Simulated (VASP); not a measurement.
SnS2 (1T layered) is relaxed at rising pressure, each step from the one before. Symmetry mostly holds the structure type, and other phases were not tried. The mesh follows the cell, and a change of mesh leaves a small step in the series.

Here is the system:

Space group P-3m1 (No. 164); a = 3.700 Å, b = 3.700 Å, c = 6.836 Å, α = 90.00°, β = 90.00°, γ = 120.00°

| atom | site | symmetry | x | y | z |
|---|---|---|---|---|---|
| Sn | 1a | -3m. | 0.0000 | 0.0000 | 0.0000 |
| S | 2d | 3m. | 0.3333 | 0.6667 | 0.2161 |

Computed with PBE GGA, VASP's PBE PAW potentials (set 64) (plane waves; VASP). Settings: 500 eV cut-off, 7×7×4 Γ-centred mesh, Gaussian smearing of 0.050 eV up to 20 GPa and first-order Methfessel–Paxton smearing of 0.1 eV at 30 and 45 GPa, potentials Sn_d S.

Without a dispersion term in the relaxation, distances and binding between the weakly bound layers, chains or molecules are unreliable, and so is what depends on them.

```json
[
 {"P (GPa)": "0", "V (Å³/atom)": "27.02", "H − H(0) (eV/atom)": "0.000", "space group": "P-3m1", "k-mesh": "7×7×4"},
 {"P (GPa)": "5", "V (Å³/atom)": "21.26", "H − H(0) (eV/atom)": "0.716", "space group": "P-3m1", "k-mesh": "7×7×4"},
 {"P (GPa)": "10", "V (Å³/atom)": "(withheld)", "H − H(0) (eV/atom)": "(withheld)", "space group": "P-3m1", "k-mesh": "7×7×4"},
 {"P (GPa)": "20", "V (Å³/atom)": "17.93", "H − H(0) (eV/atom)": "2.525", "space group": "P-3m1", "k-mesh": "7×7×5"},
 {"P (GPa)": "30", "V (Å³/atom)": "(withheld)", "H − H(0) (eV/atom)": "(withheld)", "space group": "P-3m1", "k-mesh": "10×10×7"},
 {"P (GPa)": "45", "V (Å³/atom)": "15.56", "H − H(0) (eV/atom)": "5.115", "space group": "P-3m1", "k-mesh": "10×10×7"}
]
```

Problem. Complete the blanks.

Solution. 
- 10, V (Å³/atom): 19.70
- 10, H − H(0) (eV/atom): 1.354
- 30, V (Å³/atom): 16.77
- 30, H − H(0) (eV/atom): 3.605

Pressures at which the relaxation failed are left out.

The compound is SnS2 in the 1T layered structure.
